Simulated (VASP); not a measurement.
Level of theory: LDA (Ceperley-Alder, Perdew-Zunger), VASP's LDA PAW potentials (set 64) (plane waves; VASP 6.6.1).

The input files of a VASP run:

INCAR:
```
SYSTEM = InAs
PREC = Accurate
ENCUT = 400
EDIFF = 1E-6
NELM = 100
ALGO = Normal
LREAL = .FALSE.
LASPH = .TRUE.
ISMEAR = 1
SIGMA = 0.1
LMAXMIX = 4
LWAVE = .FALSE.
LCHARG = .FALSE.
IBRION = 2
ISIF = 3
NSW = 60
EDIFFG = -0.01
```

**POSCAR**
```
InAs
1
    0.0000000000     3.0159854660     3.0159854660
    3.0159854660    -0.0000000000     3.0159854660
    3.0159854660     3.0159854660     0.0000000000
In As
1 1
Direct
  0.0000000000   0.0000000000   0.0000000000
  0.2500000000   0.2500000000   0.2500000000
```

**KPOINTS**
```
kpoints
0
G
10 10 10
0 0 0
```

POTCAR, in this order: In_d As (LDA.64 set). Program: vasp_std.

Output of the run:

**OUTCAR**
```
 ion  position               nearest neighbor table
   1  0.000  0.000  0.000-   2 2.61   2 2.61   2 2.61   2 2.61
   2  0.250  0.250  0.250-   1 2.61   1 2.61   1 2.61   1 2.61
  LATTYP: Found a face centered cubic cell.
 ALAT       =     6.0319709320
 Subroutine PRICEL returns:
 Original cell was already a primitive cell.
 Subroutine GETGRP returns: Found 24 space group operations
The static configuration has the point symmetry T_d .
The dynamic configuration has the point symmetry T_d .
 Subroutine INISYM returns: Found 24 space group operations
 Subroutine IBZKPT returns following result:
 Found     47 irreducible k-points:

 Following reciprocal coordinates:
            Coordinates               Weight
  0.000000  0.000000  0.000000      1.000000
  0.100000  0.000000  0.000000      8.000000
  0.200000  0.000000  0.000000      8.000000
  0.300000  0.000000  0.000000      8.000000
  0.400000  0.000000  0.000000      8.000000
  0.500000  0.000000  0.000000      4.000000
  0.100000  0.100000  0.000000      6.000000
  0.200000  0.100000  0.000000     24.000000
  0.300000  0.100000  0.000000     24.000000
...
```

OSZICAR:
```
       N       E                     dE             d eps       ncg     rms          rms(c)
DAV:   1     0.102807883400E+03    0.10281E+03   -0.73662E+03  1235   0.125E+03
DAV:   2    -0.185680494783E+01   -0.10466E+03   -0.10191E+03  1277   0.293E+02
DAV:   3    -0.914689253123E+01   -0.72901E+01   -0.72479E+01  1577   0.859E+01
DAV:   4    -0.933687280044E+01   -0.18998E+00   -0.18986E+00  1419   0.159E+01
DAV:   5    -0.934490548961E+01   -0.80327E-02   -0.80324E-02  1673   0.279E+00    0.472E+00
DAV:   6    -0.907143265522E+01    0.27347E+00   -0.44365E-01  1844   0.128E+01    0.263E+00
DAV:   7    -0.903250350286E+01    0.38929E-01   -0.13426E-01  1646   0.364E+00    0.675E-01
DAV:   8    -0.902902096649E+01    0.34825E-02   -0.12360E-02  1554   0.162E+00    0.232E-01
DAV:   9    -0.902887802062E+01    0.14295E-03   -0.93495E-04  1528   0.371E-01    0.131E-01
DAV:  10    -0.902890322358E+01   -0.25203E-04   -0.11363E-04  1938   0.170E-01    0.778E-02
DAV:  11    -0.902890867904E+01   -0.54555E-05   -0.48675E-05  1826   0.146E-01    0.814E-02
DAV:  12    -0.902890433200E+01    0.43470E-05   -0.96885E-06  1523   0.438E-02    0.105E-02
DAV:  13    -0.902890434942E+01   -0.17426E-07   -0.10387E-06   892   0.690E-03
   1 F= -.90289043E+01 E0= -.90289923E+01  d E =-.902890E+01
```

### OUTCAR
```
------------------------ aborting loop because EDIFF is reached ----------------------------------------
  FORCE on cell =-STRESS in cart. coord.  units (eV):
  Direction    XX          YY          ZZ          XY          YZ          ZX
  --------------------------------------------------------------------------------------
  Total       -0.0177030     -0.0177030     -0.0177030     -0.0000000     -0.0000000      0.0000000
  in kB       -0.5169399     -0.5169399     -0.5169399     -0.0000000     -0.0000000      0.0000000
  external PRESSURE =      -0.5169399 kB  Pullay stress =       0.0000000 kB
  volume of cell :       54.87
      direct lattice vectors                 reciprocal lattice vectors
     0.000000000  3.015985466  3.015985466    -0.165783292  0.165783292  0.165783292
     3.015985466  0.000000000  3.015985466     0.165783292 -0.165783292  0.165783292
     3.015985466  3.015985466  0.000000000     0.165783292  0.165783292 -0.165783292
  FREE ENERGIE OF THE ION-ELECTRON SYSTEM (eV)
  ---------------------------------------------------
  free  energy   TOTEN  =        -9.0289043494 eV

  energy  without entropy=       -9.0291682253  energy(sigma->0) =       -9.02899231

 reached required accuracy - stopping structural energy minimisation
```
(Selected blocks of OUTCAR.)

### OUTCAR
```
 val. band max:        4.2818393561   @ k =   0.1000   0.0000   0.0000

 cond. band min:       4.4143509840   @ k =   0.0000   0.0000   0.0000


 Fermi energy:         4.3964798722

 k-point     1 :       0.0000    0.0000    0.0000
  band No.  band energies     occupation
      1      -9.9576      2.00000
      2      -9.9576      2.00000
      3      -9.9576      2.00000
      4      -9.8259      2.00000
      5      -9.8259      2.00000
      6      -7.5487      2.00000
      7       4.0577      2.00002
      8       4.4144      0.70281
      9       4.4144      0.70281
     10       4.4144      0.70281
     11       8.2405      0.00000
     12       8.2405      0.00000
     13       8.2405      0.00000

 k-point     2 :       0.1000    0.0000    0.0000
  band No.  band energies     occupation
      1      -9.9720      2.00000
      2      -9.9536      2.00000
      3      -9.9536      2.00000
      4      -9.8260      2.00000
      5      -9.8260      2.00000
      6      -7.4423      2.00000
      7       2.8195      2.00000
      8       4.2818      2.06882
      9       4.2818      2.06882
     10       5.2726     -0.00000
     11       8.2981      0.00000
     12       8.4329      0.00000
     13       8.4329      0.00000

 k-point     3 :       0.2000    0.0000    0.0000
  band No.  band energies     occupation
      1     -10.0075      2.00000
      2      -9.9438      2.00000
      3      -9.9438      2.00000
      4      -9.8257      2.00000
      5      -9.8257      2.00000
      6      -7.1405      2.00000
      7       1.3391      2.00000
      8       3.9855      2.00000
      9       3.9855      2.00000
     10       5.5779     -0.00000
     11       8.8179      0.00000
     12       8.8179      0.00000
     13       8.9277      0.00000

 k-point     4 :       0.3000    0.0000    0.0000
  band No.  band energies     occupation
      1     -10.0480      2.00000
      2      -9.9335      2.00000
      3      -9.9335      2.00000
...
```

Unless said otherwise, spin-orbit coupling is left out, though it shifts the bands of the heavy elements here.

The compound is InAs in the zinc blende structure. Real InAs is a semiconductor, but LDA closes its gap here: at Γ the single s-like level (band 7) falls below the threefold p-like level (bands 8 to 10), which is partly filled and where valence and conduction bands touch. The band edges printed in the log therefore don't enclose a true gap. It was relaxed first. The start is the result of an earlier pass.
